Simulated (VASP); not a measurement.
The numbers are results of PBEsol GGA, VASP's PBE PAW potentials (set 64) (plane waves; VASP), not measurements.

A VASP calculation is set up with these files.

### INCAR
```
! general
SYSTEM  = CdNi3N
PREC    = Accurate
ENCUT   = 520
LREAL   = F
LASPH   = T

! electronic loop
EDIFF   = 1E-6
NELM    = 100
ALGO    = Normal
LMAXMIX = 4

! smearing
ISMEAR  = 1
SIGMA   = 0.1

! functional
GGA     = PS

! ions
IBRION  = 2
NSW     = 60
ISIF    = 3
EDIFFG  = -0.02

! output
LWAVE   = F
LCHARG  = F
```

**POSCAR**
```
CdNi3N
1
    3.8020305150     0.0000000000     0.0000000000
   -0.0000000000     3.8020305150    -0.0000000000
   -0.0000000000     0.0000000000     3.8020305150
Cd Ni N
1 3 1
Direct
  0.0000000000   0.0000000000   0.0000000000
  0.5000000000   0.5000000000   0.0000000000
  0.0000000000   0.5000000000   0.5000000000
  0.5000000000   0.0000000000   0.5000000000
  0.5000000000   0.5000000000   0.5000000000
```

**KPOINTS**
```
Automatic
0
gamma
 7 7 7
0 0 0
```

POTCAR, in this order: Cd Ni N (PBE.64 set). Program: vasp_std.

Output of the run:

### OSZICAR
```
       N       E                     dE             d eps       ncg     rms          rms(c)
DAV:   1     0.394422640716E+03    0.39442E+03   -0.22960E+04  1144   0.224E+03
DAV:   2     0.704751772682E+01   -0.38738E+03   -0.36764E+03  1132   0.451E+02
DAV:   3    -0.319294971825E+02   -0.38977E+02   -0.37471E+02  1244   0.170E+02
DAV:   4    -0.334942801604E+02   -0.15648E+01   -0.15458E+01  1224   0.337E+01
DAV:   5    -0.335359187873E+02   -0.41639E-01   -0.41607E-01  1232   0.511E+00    0.241E+01
DAV:   6    -0.323110528023E+02    0.12249E+01   -0.48422E+01  1524   0.101E+02    0.177E+01
DAV:   7    -0.290369678345E+02    0.32741E+01   -0.16222E+01  1372   0.756E+01    0.911E+00
DAV:   8    -0.290067695142E+02    0.30198E-01   -0.12729E+00  1220   0.106E+01    0.357E+00
DAV:   9    -0.289661982653E+02    0.40571E-01   -0.72079E-02  1628   0.400E+00    0.582E-01
DAV:  10    -0.289668610712E+02   -0.66281E-03   -0.16250E-02  1152   0.103E+00    0.235E-01
DAV:  11    -0.289667522440E+02    0.10883E-03   -0.49805E-04  1612   0.208E-01    0.172E-01
DAV:  12    -0.289667525336E+02   -0.28956E-06   -0.29301E-04  1616   0.150E-01    0.546E-02
DAV:  13    -0.289667388534E+02    0.13680E-04   -0.30404E-05  1744   0.582E-02    0.156E-02
DAV:  14    -0.289667376135E+02    0.12399E-05   -0.11734E-05  1520   0.249E-02    0.263E-03
DAV:  15    -0.289667375434E+02    0.70102E-07   -0.63694E-07   600   0.127E-02
   1 F= -.28966738E+02 E0= -.28966865E+02  d E =-.289667E+02
```

**OUTCAR**
```
------------------------ aborting loop because EDIFF is reached ----------------------------------------
  FORCE on cell =-STRESS in cart. coord.  units (eV):
  Direction    XX          YY          ZZ          XY          YZ          ZX
  --------------------------------------------------------------------------------------
  Total       -0.0100707     -0.0100707     -0.0100707      0.0000000      0.0000000      0.0000000
  in kB       -0.2935780     -0.2935780     -0.2935780      0.0000000      0.0000000      0.0000000
  external PRESSURE =      -0.2935780 kB  Pullay stress =       0.0000000 kB
  volume of cell :       54.96
      direct lattice vectors                 reciprocal lattice vectors
     3.802030515  0.000000000  0.000000000     0.263017352  0.000000000  0.000000000
     0.000000000  3.802030515  0.000000000     0.000000000  0.263017352  0.000000000
     0.000000000  0.000000000  3.802030515     0.000000000  0.000000000  0.263017352
  FREE ENERGIE OF THE ION-ELECTRON SYSTEM (eV)
  ---------------------------------------------------
  free  energy   TOTEN  =       -28.9667375434 eV

  energy  without entropy=      -28.9671212883  energy(sigma->0) =      -28.96686546

 reached required accuracy - stopping structural energy minimisation
```
(Selected blocks of OUTCAR.)

The structure comes from a computed database's CdNi3N entry (Pm-3m); how it stands against other phases isn't given here. It was relaxed first. The start is the result of an earlier pass. The run is not spin-polarised, so no magnetic state was tried. The electron count is odd and the run is not spin-polarised, which forces a metal.
